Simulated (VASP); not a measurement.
Input:

```
CELL_PARAMETERS angstrom
     -0.04065     2.71031     2.71031
      2.71031    -0.04065     2.71031
      2.66965     2.66965     0.00000
ATOMIC_POSITIONS crystal
  K  0.00000 0.00000 0.00000
  F  0.50000 0.50000 0.50000
```

Method: PBE GGA, VASP's PBE PAW potentials (set 64) (plane waves; VASP). Numerical set-up: 600 eV cut-off, 8×8×8 Γ-centred mesh, Gaussian smearing of 0.050 eV, potentials K_sv F.

Estimate the energy per atom (σ→0), band gap (on the k-mesh) with the smallest direct gap where there is one.

```yaml
band gap (on the k-mesh): 5.93 eV
smallest direct gap (on the k-mesh): 5.93 eV
energy per atom (σ→0): -4.150 eV/atom
```

The absolute energy has meaning only against runs of the same code, potentials and settings.

The compound is KF in the rock salt structure. This cell was strained or had an atom moved on purpose.
